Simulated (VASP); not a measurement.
VASP runs on MgTe (zinc blende) share one base input (PBE GGA, plane waves, VASP's PBE PAW potentials (set 64)) and change the settings named in each case.

File KPOINTS:
```
Automatic mesh
0
Gamma
6 6 6
0 0 0
```

### INCAR
```
# general
SYSTEM  = MgTe
PREC    = Accurate
ENCUT   = 400
LREAL   = .FALSE.
LASPH   = .TRUE.

# electronic loop
EDIFF   = 1E-6
NELM    = 100
ALGO    = Normal
LMAXMIX = 4

# smearing
ISMEAR  = 0
SIGMA   = 0.05

# functional
GGA     = PE

# ions
ISIF    = 2

# output
LWAVE   = .FALSE.
LCHARG  = .FALSE.
```

### POSCAR
```
MgTe
3.27420
  0.0000000000   1.0000000000   1.0000000000
  1.0000000000   0.0000000000   1.0000000000
  1.0000000000   1.0000000000   0.0000000000
Mg Te
1 1
Direct
  0.0000000000   0.0000000000   0.0000000000
  0.2500000000   0.2500000000   0.2500000000
```

POTCAR, in this order: Mg Te (PBE.64 set). Program: vasp_std.

```
change                                     E (eV/atom)     P (GPa)
-----------------------------------------  -----------  ----------
base run                                       -3.1999       -0.61
ENCUT = 800, POTCAR Mg_sv Te (PBE.64 set)   (withheld)  (withheld)
ENCUT = 520, POTCAR Mg Te_GW (PBE.64 set)      -3.2016       -0.62
ENCUT = 520, POTCAR Mg_pv Te (PBE.64 set)      -3.1984       -0.57
ENCUT = 520                                    -3.2000       -0.61
ENCUT = 800                                    -3.2001       -0.61
```

Task: Some entries are withheld; supply them.

Result: 
- ENCUT = 800, POTCAR Mg_sv Te (PBE.64 set), E (eV/atom): -3.2048
- ENCUT = 800, POTCAR Mg_sv Te (PBE.64 set), P (GPa): -0.68

Energies of different potentials or functionals have different zeros.

The compound is MgTe in the zinc blende structure, whereas wurtzite is the usual form. The cell was not relaxed at this level.
